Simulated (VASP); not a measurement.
Here is the system:

```
Sn
1.0
    0.00000     3.32622     3.32622
    3.32622     0.00000     3.32622
    3.32622     3.32622     0.00000
Sn
2
Direct
  0.00000   0.00000   0.00000
  0.25000   0.25000   0.25000
```

These are PBE GGA, VASP's PBE PAW potentials (set 64) (plane waves; VASP 6.6.1) values and carry that method's errors. Numerical set-up: 480 eV cut-off, 10×10×10 Γ-centred mesh, first-order Methfessel-Paxton smearing of 0.10 eV, potentials Sn_d.

Each row applies one change to this cell, which was relaxed at other settings and keeps the small stress of the first row; at a fixed cut-off the stress holds a Pulay part, so it need not integrate to ΔE exactly. Stress is in GPa, positive when the cell is compressed.

```csv
change,ΔE (meV/atom),σxx,σyy,σzz,"largest shear component, with its sign (GPa)",largest force (eV/Å)
none,0.0,0.03,0.03,0.03,0.00,0.000
atom 1 (Sn) moved by 0.150 Å along y,36.0,0.49,0.05,0.49,2.42,0.989
biaxial strain of +0.5 % in the xy plane,0.3,-0.36,-0.36,-0.24,0.00,0.000
biaxial strain of +0.5 % in the xz plane,0.3,-0.36,-0.23,-0.36,0.00,0.000
uniaxial strain of +4.0 % along y,…,…,…,…,…,…
atom 2 (Sn) moved by 0.150 Å along x,36.0,0.05,0.49,0.49,-2.42,0.989
atom 1 (Sn) moved by 0.100 Å along x,…,…,…,…,…,…
uniaxial strain of -2.0 % along x,2.7,1.13,0.61,0.61,0.00,0.000
```

Q: Fill in the missing entries.

A: 
- uniaxial strain of +4.0 % along y, ΔE (meV/atom): 8.4
- uniaxial strain of +4.0 % along y, σxx: -0.92
- uniaxial strain of +4.0 % along y, σyy: -1.93
- uniaxial strain of +4.0 % along y, σzz: -0.92
- uniaxial strain of +4.0 % along y, largest shear component, with its sign (GPa): 0.00
- uniaxial strain of +4.0 % along y, largest force (eV/Å): 0.000
- atom 1 (Sn) moved by 0.100 Å along x, ΔE (meV/atom): 15.5
- atom 1 (Sn) moved by 0.100 Å along x, σxx: 0.06
- atom 1 (Sn) moved by 0.100 Å along x, σyy: 0.23
- atom 1 (Sn) moved by 0.100 Å along x, σzz: 0.23
- atom 1 (Sn) moved by 0.100 Å along x, largest shear component, with its sign (GPa): 1.62
- atom 1 (Sn) moved by 0.100 Å along x, largest force (eV/Å): 0.647

Failed runs are left out, and for metals the shear rows, which the mesh's noise covers.

The compound is Sn in the diamond structure, grey tin, stable below 13 °C.
